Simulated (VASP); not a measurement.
AlN (wurtzite), at 0.96 of the tabulated volume:

```xyz
4
Lattice="1.5340 -2.6569 0.0000 1.5340 2.6569 0.0000 0.0000 0.0000 4.9127" Properties=species:S:1:pos:R:3 pbc="T T T"
Al     1.5340    -0.8856     2.4563
Al     1.5340     0.8856     0.0000
N      1.5340    -0.8856     4.3330
N      1.5340     0.8856     1.8766
```

The lowest empty band near Γ, direction in plane, from PBE with spin-orbit coupling in VASP (PAW); its two spin partners are averaged. The gap over the points computed is 4.58 eV, and the next band on that side lies 2.45 eV away at the edge.

Run with 520 eV cut-off, 9×9×5 Γ-centred mesh, Gaussian smearing of 0.050 eV, potentials Al N.

| distance from the edge in k (1/Å) | distance in energy (meV) |
|---|---|
| 0.018 | 3.8 |
| 0.025 | 7.4 |
| 0.035 | 14.5 |
| 0.050 | 29.3 |
| 0.070 | 57.2 |

Task: Fit E(1 + αE) = ħ²k²/2m* (ħ²/2m0 = 3.810 eV Å²) and predict the row at 0.095 1/Å.

Result: The rows don't resolve α, so a parabola serves: the electron mass is m* = 0.326 m0, and so 105.5 meV. The run gave 103.8 meV, -1.7 meV from the fit.

Left out are points under 3 meV from the edge, since the levels carry 0.1 meV, and points farther than half the way to the next band.

The compound is AlN in the wurtzite structure. The cell was not relaxed at this level.
